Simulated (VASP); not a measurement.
# Rb3ScBr6 (P1) in VASP: further runs, part 2 of 2

VASP 6.6.1. The steps go on from the part before.

### 3 Single point, PBE

Contents of INCAR:

```
ALGO     = Normal         # electronic algorithm
EDIFF    = 1E-6           # SCF threshold, eV
ENCUT    = 520            # plane-wave cutoff, eV
GGA      = PE             # functional
ISIF     = 2              # what is computed and relaxed
ISMEAR   = 0              # smearing method
LASPH    = True           # aspherical terms in the spheres
LCHARG   = True           # write CHGCAR
LELF     = True           # ELF
LREAL    = False          # projectors in reciprocal space
LVHAR    = True         
LWAVE    = False          # write WAVECAR
NBANDS   = 51             # bands
NELM     = 100            # most SCF steps
PREC     = Accurate       # precision mode
SIGMA    = 0.1            # smearing width, eV
```

Contents of KPOINTS:

```
k-points
0
Gamma
  3 3 3
```

Contents of POSCAR:

```
Rb3ScBr6
1.0
   -0.0226240000      5.3992520000      5.3912440000
    5.3617750000      0.0228720000      5.3457480000
    5.4052910000      5.3972720000     -0.0206440000
Rb Br Sc
3 6 1
Direct
    0.2596856185      0.2457131546      0.2562070160
    0.7612861732      0.7609242562      0.7648631100
    0.5056557702      0.4924469335      0.5023661630
    0.2285187417      0.7376265956      0.7679807005
    0.7649038259      0.2355051419      0.7683735440
    0.7891899251      0.2144690989      0.2400796886
    0.2441441579      0.7412417394      0.2351420285
    0.7576976550      0.7749501782      0.2465269048
    0.2261683890      0.2451049478      0.7664819993
    1.0143775502      0.9894518180      0.9906490245
```

Potentials or basis: VASP PAW PBE potentials, release 64 (Rb_sv, Br, Sc_sv).

The run is started by

```
$ cat potpaw_PBE.64/Rb_sv/POTCAR potpaw_PBE.64/Br/POTCAR potpaw_PBE.64/Sc_sv/POTCAR > POTCAR
$ mpirun -np 1 vasp_std > vasp.out
```

OUTCAR:

```text
EDIFF = 1E-6
   ENCUT = 520
   GGA = PE
   ISIF = 2
   ISMEAR = 0
   LASPH = True
   LREAL = False
   NELM = 100
   PREC = Accurate

 ion  position               nearest neighbor table
   1  0.260  0.246  0.256-   7 3.62   8 3.69   4 3.73   9 3.78   6 3.78   5 3.81   5 3.86   6 3.87
                             9 3.88   4 3.88   8 3.92   7 3.96  10 4.59   3 4.59  10 4.60   3 4.65
   2  0.761  0.761  0.765-   4 3.49   5 3.62   8 3.72   6 3.74   9 3.74   7 3.81   6 3.89   9 3.89
                             7 3.90   8 3.92   5 3.95   4 4.14  10 4.40   3 4.52   3 4.61   3 4.66
   3  0.506  0.492  0.502-   4 2.76   5 2.83   9 2.84   7 2.85   8 2.88   6 2.92   2 4.52   1 4.59
[... 976 lines left out ...]

 VOLUME and BASIS-vectors are now :
 -----------------------------------------------------------------------------
  energy-cutoff  :      520.00
  volume of cell :      312.61
      direct lattice vectors                 reciprocal lattice vectors
    -0.022624000  5.399252000  5.391244000    -0.092295700  0.092785390  0.092175424
     5.361775000  0.022872000  5.345748000     0.093436225 -0.093216476  0.093747036
     5.405291000  5.397272000 -0.020644000     0.091933604  0.092854380 -0.092606510

 POSITION                                       TOTAL-FORCE (eV/Angst)
 -----------------------------------------------------------------------------------
      2.69646      2.79055      2.70826        -0.018107     -0.020237     -0.026615
      8.19699      8.25595      8.15620        -0.077217     -0.078190     -0.112702
      5.34439      5.45283      5.34824        -0.925911     -0.060866      0.370681
      8.10098      5.39570      5.15931         1.252985     -0.030378      0.031585
      5.39870      8.28242      5.36687         0.017543      0.474857      0.009709
      2.42978      5.56172      5.39626         0.090015      0.042909      0.101245
      5.23986      2.60428      5.27388        -0.190780     -0.439317      0.112739
      5.47052      5.43930      8.22253        -0.034928     -0.053066      0.071226
      5.45214      5.36366      2.51378        -0.190836      0.059723     -0.384864
     10.65964      5.44706      5.34642         0.077235      0.104565     -0.173004
 -----------------------------------------------------------------------------------
    total drift:                                0.000046      0.000116     -0.000096

  FREE ENERGIE OF THE ION-ELECTRON SYSTEM (eV)
  ---------------------------------------------------
  free  energy   TOTEN  =       -34.3565087741 eV

  energy  without entropy=      -34.3565087741  energy(sigma->0) =      -34.35650877
```

OSZICAR:

```text
N       E                     dE             d eps       ncg     rms          rms(c)
DAV:   1     0.816709271629E+03    0.81671E+03   -0.32435E+04  1428   0.138E+03
DAV:   2     0.560958456398E+02   -0.76061E+03   -0.73798E+03  1764   0.350E+02
DAV:   3    -0.325094277216E+02   -0.88605E+02   -0.87256E+02  2152   0.122E+02
DAV:   4    -0.366008311305E+02   -0.40914E+01   -0.40806E+01  2016   0.285E+01
DAV:   5    -0.368638406304E+02   -0.26301E+00   -0.26286E+00  2440   0.541E+00    0.157E+01
DAV:   6    -0.344865720903E+02    0.23773E+01   -0.46723E+00  2024   0.147E+01    0.842E+00
DAV:   7    -0.343642162509E+02    0.12236E+00   -0.70006E-01  1976   0.344E+00    0.389E+00
DAV:   8    -0.343555194192E+02    0.86968E-02   -0.18105E-01  2040   0.202E+00    0.661E-01
DAV:   9    -0.343564025311E+02   -0.88311E-03   -0.36653E-02  2104   0.119E+00    0.332E-01
DAV:  10    -0.343565699839E+02   -0.16745E-03   -0.81358E-03  2104   0.737E-01    0.147E-01
DAV:  11    -0.343566369612E+02   -0.66977E-04   -0.39977E-03  1960   0.536E-01    0.105E-01
DAV:  12    -0.343564824026E+02    0.15456E-03   -0.55538E-04  2072   0.197E-01    0.346E-02
DAV:  13    -0.343565079604E+02   -0.25558E-04   -0.15451E-04  2000   0.550E-02    0.903E-03
DAV:  14    -0.343565086212E+02   -0.66082E-06   -0.17837E-05  2144   0.213E-02    0.729E-03
DAV:  15    -0.343565087741E+02   -0.15282E-06   -0.22642E-06  1416   0.664E-03
   1 F= -.34356509E+02 E0= -.34356509E+02  d E =-.196134E-11
```

It took 3.9 min on 1 thread of Intel Xeon 6975P-C (Granite Rapids), shared host; peak memory 0.58 GiB.

What came out:

```yaml
Free_energy: -34.3565 eV
Pressure: 7.5 GPa
Largest_force: 1.254 eV/Å
Band_gap_on_the_k_mesh: 3.29 eV
```

Forces on the atoms (eV/Å):
```
Rb  -0.018 -0.020 -0.027
Rb  -0.077 -0.078 -0.113
Rb  -0.926 -0.061  0.371
Br   1.253 -0.030  0.032
Br   0.018  0.475  0.010
Br   0.090  0.043  0.101
Br  -0.191 -0.439  0.113
Br  -0.035 -0.053  0.071
Br  -0.191  0.060 -0.385
Sc   0.077  0.105 -0.173
```

Caveat: the cell stands under pressure; forces of over 1 eV/Å act on the atoms, so gaps and moduli don't describe the material at rest.
